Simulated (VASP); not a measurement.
# CaMg (F-43m) in VASP: a series of runs

The runs below take CaMg through single point, relaxation of cell and atoms, with r2SCAN.

Everything below comes from runs of VASP 6.6.1. Logs are shortened: lines on timing, memory, paths and dates and some standing lists are left out, and cuts for length are marked.

## 1. The cell of the first run

It takes space group F-43m (No. 216, cubic). Conventional cell: a = 7.491 Å, b = 7.491 Å, c = 7.491 Å, α = 90.00°, β = 90.00°, γ = 90.00°. Ca (site symmetry -43m) has 4 Mg at 3.24 Å within 4.3 Å. Within 4.3 Å of Mg (site symmetry -43m) lie 4 Ca at 3.24 Å.

## 2. Single point, r2SCAN

POSCAR

```
CaMg
1.0
    0.0000000000      3.7453815265      3.7453815265
    3.7453815265      0.0000000000      3.7453815265
    3.7453815265      3.7453815265      0.0000000000
Ca Mg
1 1
Direct
    0.0000000000      0.0000000000      0.0000000000
    0.2500000000      0.2500000000      0.2500000000
```

INCAR.step1

```
SYSTEM = CaMg
  ALGO = Normal
  EDIFF = 1E-5
  ENCUT = 660
  GGA = PE
  GGA_COMPAT = .FALSE.
  ISMEAR = 0
  LASPH = .TRUE.
  LCHARG = .FALSE.
  LREAL = .FALSE.
  LWAVE = .TRUE.
  NBANDS = 13
  NELM = 120
  PREC = Accurate
  SIGMA = 0.05
```

INCAR.step2

```
SYSTEM = CaMg
  ALGO = Normal
  EDIFF = 1E-6
  ENCUT = 660
  GGA_COMPAT = .FALSE.
  ISIF = 2
  ISMEAR = 0
  ISTART = 1
  LASPH = .TRUE.
  LCHARG = .TRUE.
  LELF = .TRUE.
  LMIXTAU = .TRUE.
  LREAL = .FALSE.
  LVHAR = .TRUE.
  LWAVE = .FALSE.
  METAGGA = R2SCAN
  NBANDS = 13
  NELM = 120
  PREC = Accurate
  SIGMA = 0.05
```

KPOINTS

```
k-points
0
G
  6 6 6
  0 0 0
```

Potentials or basis: VASP PAW PBE potentials, release 64 (Ca_sv, Mg).

Started as:

```console
$ cat potpaw_PBE.64/Ca_sv/POTCAR potpaw_PBE.64/Mg/POTCAR > POTCAR
$ cp INCAR.step1 INCAR
$ mpirun -np 1 vasp_std > vasp.out
$ cp INCAR.step2 INCAR
$ mpirun -np 1 vasp_std > vasp.out
```

OUTCAR:

```text
SYSTEM = CaMg
   EDIFF = 1E-6
   ENCUT = 660
   ISIF = 2
   ISMEAR = 0
   ISTART = 1
   LASPH = .TRUE.
   LREAL = .FALSE.
   METAGGA = R2SCAN
   NELM = 120
   PREC = Accurate

 ion  position               nearest neighbor table
   1  0.000  0.000  0.000-   2 3.24   2 3.24   2 3.24   2 3.24
   2  0.250  0.250  0.250-   1 3.24   1 3.24   1 3.24   1 3.24

  LATTYP: Found a face centered cubic cell.
 ALAT       =     7.4907630530

  Lattice vectors:

 A1 = (   0.0000000000,   3.7453815265,   3.7453815265)
 A2 = (   3.7453815265,   0.0000000000,   3.7453815265)
 A3 = (   3.7453815265,   3.7453815265,   0.0000000000)

Analysis of symmetry for initial positions (statically):
=====================================================================
 Subroutine PRICEL returns:
 Original cell was already a primitive cell.

 Routine SETGRP: Setting up the symmetry group for a
 face centered cubic supercell.

 Subroutine GETGRP returns: Found 24 space group operations
 (whereof 24 operations were pure point group operations)
 out of a pool of 48 trial point group operations.

The static configuration has the point symmetry T_d .

Analysis of symmetry for dynamics (positions and initial velocities):
=====================================================================
 Subroutine PRICEL returns:
 Original cell was already a primitive cell.

 Routine SETGRP: Setting up the symmetry group for a
 face centered cubic supercell.

 Subroutine GETGRP returns: Found 24 space group operations
 (whereof 24 operations were pure point group operations)
 out of a pool of 48 trial point group operations.

The dynamic configuration has the point symmetry T_d .

 Subroutine INISYM returns: Found 24 space group operations
 (whereof 24 operations are pure point group operations),
 and found     1 'primitive' translations

----------------------------------------------------------------------------------------

                                     Primitive cell

  volume of cell :     105.0795

  direct lattice vectors                    reciprocal lattice vectors
     0.000000000  3.745381527  3.745381527    -0.133497748  0.133497748  0.133497748
     3.745381527  0.000000000  3.745381527     0.133497748 -0.133497748  0.133497748
     3.745381527  3.745381527  0.000000000     0.133497748  0.133497748 -0.133497748

  length of vectors
     5.296769351  5.296769351  5.296769351     0.231224883  0.231224883  0.231224883

  position of ions in fractional coordinates (direct lattice)
     0.000000000  0.000000000  0.000000000
     0.250000000  0.250000000  0.250000000

  ion indices of the primitive-cell ions
   primitive index   ion index
                 1           1
                 2           2

----------------------------------------------------------------------------------------

 KPOINTS: k-points

Automatic generation of k-mesh.
 Grid dimensions read from file:
 generate k-points for:    6    6    6

 Generating k-lattice:

  Cartesian coordinates                     Fractional coordinates (reciprocal lattice)
    -0.022249625  0.022249625  0.022249625     0.166666667  0.000000000  0.000000000
     0.022249625 -0.022249625  0.022249625     0.000000000  0.166666667  0.000000000
     0.022249625  0.022249625 -0.022249625     0.000000000  0.000000000  0.166666667

  Length of vectors
     0.038537480  0.038537480  0.038537480

  Shift w.r.t. Gamma in fractional coordinates (k-lattice)
     0.000000000  0.000000000  0.000000000

 Subroutine IBZKPT returns following result:
 ===========================================

 Found     16 irreducible k-points:

 Following reciprocal coordinates:
            Coordinates               Weight
  0.000000  0.000000  0.000000      1.000000
  0.166667  0.000000  0.000000      8.000000
  0.333333  0.000000  0.000000      8.000000
  0.500000  0.000000  0.000000      4.000000
  0.166667  0.166667  0.000000      6.000000
  0.333333  0.166667  0.000000     24.000000
[... 8 lines left out ...]
 -0.333333  0.333333  0.166667     24.000000
 -0.333333  0.500000  0.166667     12.000000
   k-points           NKPTS =     16   k-points in BZ     NKDIM =     16   number of bands    NBANDS=     13
   number of dos      NEDOS =    301   number of ions     NIONS =      2
   total plane-waves  NPLWV = 110592
   dimension x,y,z NGX =    48 NGY =   48 NGZ =   48
   dimension x,y,z NGXF=    96 NGYF=   96 NGZF=   96
   ions per type =               1   1
   NGX,Y,Z   is equivalent  to a cutoff of  15.07, 15.07, 15.07 a.u.
   NGXF,Y,Z  is equivalent  to a cutoff of  30.13, 30.13, 30.13 a.u.
 SYSTEM =  CaMg
   PREC   = accura    normal or accurate (medium, high low for compatibility)
   ISTART =      1    job   : 0-new  1-cont  2-samecut
   ICHARG =      0    charge: 1-file 2-atom 10-const
   ISPIN  =      1    spin polarized calculation?
   LNONCOLLINEAR =      F non collinear calculations
   LSORBIT =      F    spin-orbit coupling
   LASPH  =      T    aspherical Exc in radial PAW
   ENCUT  =  660.0 eV  48.51 Ry    6.96 a.u.  11.10 11.10 11.10*2*pi/ulx,y,z
   NELM   =    120;   NELMIN=  2; NELMDL=  0     # of ELM steps
   EDIFF  = 0.1E-05   stopping-criterion for ELM
   LREAL  =      F    real-space projection
   EDIFFG = 0.1E-04   stopping-criterion for IOM
   NSW    =      0    number of steps for IOM
   IBRION =     -1    ionic relax: 0-MD 1-quasi-New 2-CG
   NFREE  =      0    steps in history (QN), initial steepest desc. (CG)
   ISIF   =      2    stress and relaxation
   ISYM   =      2    0-nonsym 1-usesym 2-fastsym
   POTIM  = 0.5000    time-step for ionic-motion
   TEBEG  =    0.0;   TEEND  =   0.0 temperature during run
   PSTRESS=    0.0 pullay stress
   NELECT =      12.0000    total number of electrons
   NUPDOWN=      -1.0000    fix difference up-down
   EMIN   =  10.00;   EMAX   =-10.00  energy-range for DOS
   EFERMI =   0.00;   METHOD = LEGACY
   ISMEAR =     0;   SIGMA  =   0.05  broadening in eV -4-tet -1-fermi 0-gaus
   EFERMI_NEDOS =   21; number of points for ismear=-14 and -15
   IALGO  =     38    algorithm
   IMIX   =      4    mixing-type and parameters
     AMIX     =   0.40;   BMIX     =  1.00
     AMIX_MAG =   1.60;   BMIX_MAG =  1.00
  volume/ion in A,a.u.               =      52.54       354.56
  Fermi-wavevector in a.u.,A,eV,Ry     =   0.794260  1.500933  8.583214  0.630848
  Thomas-Fermi vector in A             =   1.900357
   LORBIT       =      0    0 simple, 1 ext, 2 COOP (PROOUT), +10 PAW based schemes
   METAGGA = R2SCAN    functional components
   LHFCALC =     F    Hartree Fock is set to
   AEXX    =    0.0000 exact exchange contribution
   IVDW    =     0    specifies the selected vdW correction
   LEPSILON=     F    determine dielectric tensor
   LRPA    =     F    only Hartree local field effects (RPA)
 non-spin polarized calculation
 Gauss-broadening in eV      SIGMA  =   0.05
  energy-cutoff  :      660.00
  volume of cell :      105.08
 maximum number of plane-waves:      4088
 NGX is ok and might be reduce to    48
   NGX = 23   NGY = 23   NGZ = 23

 number of electron      11.9999999 magnetization

 Free energy of the ion-electron system (eV)
  ---------------------------------------------------
  ext. energy  EPLUGINS =         0.00000000
  ---------------------------------------------------
  free energy    TOTEN  =        -9.48911206 eV

  energy without entropy =       -9.48603308  energy(sigma->0) =       -9.48757257

 E-fermi :   0.3213     XC(G=0):  -6.8053

 val. band max:        0.3103744275   @ k =  -0.3333   0.3333   0.1667
 cond. band min:       0.4067287058   @ k =  -0.1667   0.1667   0.0000
 fundamental gap:      0.0963542783
 Fermi energy:         0.3212615426

 k-point     1 :       0.0000    0.0000    0.0000
  band No.  band energies     occupation
      1     -44.1831      2.00000
      2     -24.2775      2.00000
      3     -24.2775      2.00000
      4     -24.2775      2.00000
      5      -3.9760      2.00000
      6       1.2756      0.00000
      7       1.2756      0.00000
      8       1.2756      0.00000
      9       2.6141      0.00000
     10       2.6141      0.00000
     11       5.1878      0.00000
     12       5.1878      0.00000
     13       5.2197      0.00000

 k-point     2 :       0.1667    0.0000    0.0000
  band No.  band energies     occupation
      1     -44.1831      2.00000
      2     -24.2786      2.00000
      3     -24.2777      2.00000
      4     -24.2777      2.00000
      5      -3.7489      2.00000
      6       0.8189      0.00000
      7       1.3263      0.00000
      8       1.3263      0.00000
      9       2.5519      0.00000
     10       2.5519      0.00000
     11       3.9829      0.00000
     12       4.9595      0.00000
     13       4.9595      0.00000

 k-point     3 :       0.3333    0.0000    0.0000
  band No.  band energies     occupation
      1     -44.1830      2.00000
      2     -24.2809      2.00000
      3     -24.2781      2.00000
      4     -24.2781      2.00000
      5      -3.1255      2.00000
      6      -0.2305      2.00000
      7       1.3769      0.00000
      8       1.3769      0.00000
      9       2.6185      0.00000
     10       2.6185      0.00000
     11       2.9182      0.00000
     12       4.3384      0.00000
     13       4.3385      0.00000

 k-point     4 :       0.5000    0.0000    0.0000
  band No.  band energies     occupation
      1     -44.1830      2.00000
      2     -24.2821      2.00000
      3     -24.2783      2.00000
      4     -24.2782      2.00000
      5      -2.5694      2.00000
      6      -0.9953      2.00000
      7       1.3705      0.00000
      8       1.3705      0.00000
      9       2.5815      0.00000
     10       2.8161      0.00000
     11       2.8161      0.00000
     12       3.9056      0.00000
     13       3.9056      0.00000

 k-point     5 :       0.1667    0.1667    0.0000
  band No.  band energies     occupation
      1     -44.1831      2.00000
      2     -24.2786      2.00000
      3     -24.2780      2.00000
      4     -24.2780      2.00000
      5      -3.6724      2.00000
      6       0.8585      0.00000
      7       1.2813      0.00000
      8       1.2813      0.00000
      9       2.2713      0.00000
     10       2.7219      0.00000
     11       4.3793      0.00000
     12       4.3946      0.00000
     13       4.3946      0.00000
[... 129 lines left out ...]
 k-point    14 :       0.5000    0.3333    0.1667
  band No.  band energies     occupation
      1     -44.1830      2.00000
      2     -24.2810      2.00000
      3     -24.2794      2.00000
      4     -24.2786      2.00000
      5      -2.6067      2.00000
      6      -0.1531      2.00000
      7       0.6280      0.00000
      8       1.2609      0.00000
      9       2.0676      0.00000
     10       2.5872      0.00000
     11       2.9352      0.00000
     12       3.4903      0.00000
     13       3.9829      0.00000

 k-point    15 :      -0.3333    0.3333    0.1667
  band No.  band energies     occupation
      1     -44.1829      2.00000
      2     -24.2812      2.00000
      3     -24.2800      2.00000
      4     -24.2789      2.00000
      5      -2.1413      2.00000
      6      -0.4885      2.00000
      7       0.3104      1.24187
      8       1.0529      0.00000
      9       2.0554      0.00000
     10       2.7112      0.00000
     11       2.8106      0.00000
     12       3.4475      0.00000
     13       3.7858      0.00000

 k-point    16 :      -0.3333    0.5000    0.1667
  band No.  band energies     occupation
      1     -44.1829      2.00000
      2     -24.2813      2.00000
      3     -24.2799      2.00000
      4     -24.2793      2.00000
      5      -1.9397      2.00000
      6      -0.4768      2.00000
      7       0.4413      0.00068
      8       0.6565      0.00000
      9       1.9683      0.00000
     10       2.6649      0.00000
     11       2.9138      0.00000
     12       3.1741      0.00000
     13       3.6210      0.00000

------------------------ aborting loop because EDIFF is reached ----------------------------------------

  FORCE on cell =-STRESS in cart. coord.  units (eV):
  Direction    XX          YY          ZZ          XY          YZ          ZX
  --------------------------------------------------------------------------------------
  -------------------------------------------------------------------------------------
  Total        0.0291523      0.0291523      0.0291523      0.0000000     -0.0000000      0.0000000
  in kB        0.4444930      0.4444930      0.4444930      0.0000000     -0.0000000      0.0000000
  external PRESSURE =       0.4444930 kB  Pullay stress =       0.0000000 kB

 VOLUME and BASIS-vectors are now :
 -----------------------------------------------------------------------------
  energy-cutoff  :      660.00
  volume of cell :      105.08
      direct lattice vectors                 reciprocal lattice vectors
     0.000000000  3.745381527  3.745381527    -0.133497748  0.133497748  0.133497748
     3.745381527  0.000000000  3.745381527     0.133497748 -0.133497748  0.133497748
     3.745381527  3.745381527  0.000000000     0.133497748  0.133497748 -0.133497748

 POSITION                                       TOTAL-FORCE (eV/Angst)
 -----------------------------------------------------------------------------------
      0.00000      0.00000      0.00000        -0.000000     -0.000000     -0.000000
      1.87269      1.87269      1.87269         0.000000      0.000000      0.000000
 -----------------------------------------------------------------------------------
    total drift:                               -0.000000     -0.000000     -0.000000

  FREE ENERGIE OF THE ION-ELECTRON SYSTEM (eV)
  ---------------------------------------------------
  free  energy   TOTEN  =        -9.4891120602 eV

  energy  without entropy=       -9.4860330760  energy(sigma->0) =       -9.48757257
```

It took 3.2 min on 1 thread of Intel Xeon Platinum 8259CL at 2.50GHz (Skylake/Cascade Lake), shared host; peak memory 0.36 GiB.

What came out:

| Property | Result |
| --- | --- |
| Free energy | -9.4891 eV |
| Pressure | 0.0 GPa |
| Band gap on the k mesh | zero (bands 6 and 7 overlap by 1.35 eV) |

Caveat: the PAW data sets were made with another functional, which shifts forces and pressure a little.

## 3. Relaxation of cell and atoms, r2SCAN

This run uses another cell than the first one, of 40.89 Å³/atom.

POSCAR

```
CaMg
1.0
    0.0000000000      3.4450000000      3.4450000000
    3.4450000000      0.0000000000      3.4450000000
    3.4450000000      3.4450000000      0.0000000000
Ca Mg
1 1
Direct
    0.0000000000      0.0000000000      0.0000000000
    0.2500000000      0.2500000000      0.2500000000
```

INCAR.step1

```
PREC = Accurate ; ENCUT = 660
ISMEAR = 0 ; SIGMA = 0.05
LREAL = False ; LASPH = True
NELM = 120 ; GGA = PE
ALGO = Normal ; EDIFF = 1E-5
LWAVE = True ; LCHARG = False
GGA_COMPAT = False ; IBRION = 2
ISIF = 3 ; EDIFFG = -0.005
NELMIN = 4 ; NSW = 100
```

INCAR.step2

```
PREC = Accurate ; ENCUT = 660
EDIFF = 1E-7 ; ISMEAR = 0
SIGMA = 0.05 ; LREAL = False
LASPH = True ; NELM = 120
ALGO = Normal ; ISIF = 3
LWAVE = False ; LCHARG = False
METAGGA = R2SCAN ; LMIXTAU = True
IBRION = 2 ; NSW = 50
EDIFFG = -0.03 ; ISTART = 1
GGA_COMPAT = False ; NELMIN = 4
```

KPOINTS

```
Automatic mesh
0
Gamma
  6 6 6
```

Potentials or basis: VASP PAW PBE potentials, release 64 (Ca_sv, Mg).

Started as:

```console
$ cat potpaw_PBE.64/Ca_sv/POTCAR potpaw_PBE.64/Mg/POTCAR > POTCAR
$ cp INCAR.step1 INCAR
$ mpirun -np 1 vasp_std > vasp.out
$ cp INCAR.step2 INCAR
$ mpirun -np 1 vasp_std > vasp.out
```

Wall time 13 min (1 thread of Intel Xeon Platinum 8259CL at 2.50GHz (Skylake/Cascade Lake), shared host); peak memory 0.31 GiB.

The run converged. Its results:

- Free energy: -9.4873 eV
- Relaxed volume: 52.63 Å³/atom
- Relaxed cell: a = 5.300 Å, b = 5.300 Å, c = 5.300 Å, α = 60.00°, β = 60.00°, γ = 60.00°
- Space group after relaxing (to 0.1 Å): F-43m (No. 216)
- Energy gained by relaxing: 103.9 meV/atom
- Ionic steps: 4
- Pressure after relaxing: 0.0 GPa
- Band gap on the k mesh: zero (bands 6 and 7 overlap by 1.35 eV)

The path:
```
step  energy change (eV)  largest force (eV/Å)  pressure (GPa)  volume (Å³)
   1              0.0000                0.0000            3.40        81.77
   2             -0.1551                0.0000            1.42        92.46
   3             -0.2059                0.0000            0.23       102.84
   4             -0.2078                0.0000            0.03       105.25
```

Final structure:
```yaml
crystal:
  lattice:
    - [0.00000, 3.74743, 3.74743]
    - [3.74743, 0.00000, 3.74743]
    - [3.74743, 3.74743, 0.00000]
  atoms:
    - { symbol: Ca, position: [0.00000, 0.00000, 0.00000] }
    - { symbol: Mg, position: [0.25000, 0.25000, 0.25000] }
```

Levels at points of the mesh, in eV from the Fermi level:
| k point | band 4 | band 5 | band 6 | band 7 | band 8 | band 9 |
| --- | --- | --- | --- | --- | --- | --- |
| (0.00, 0.00, 0.00) | -24.60 | -4.29 | 0.95 | 0.95 | 0.95 | 2.29 |
| (0.50, 0.00, 0.00) | -24.60 | -2.89 | -1.31 | 1.05 | 1.05 | 2.26 |
| (0.50, 0.50, 0.00) | -24.60 | -2.29 | -1.11 | 0.86 | 1.08 | 1.08 |

Caveat: the volume moved by over 15 % at a fixed basis, so the end points are rough; the PAW data sets were made with another functional, which shifts forces and pressure a little.

The gap in the log of VASP goes by the Fermi energy; the results here count the filled bands.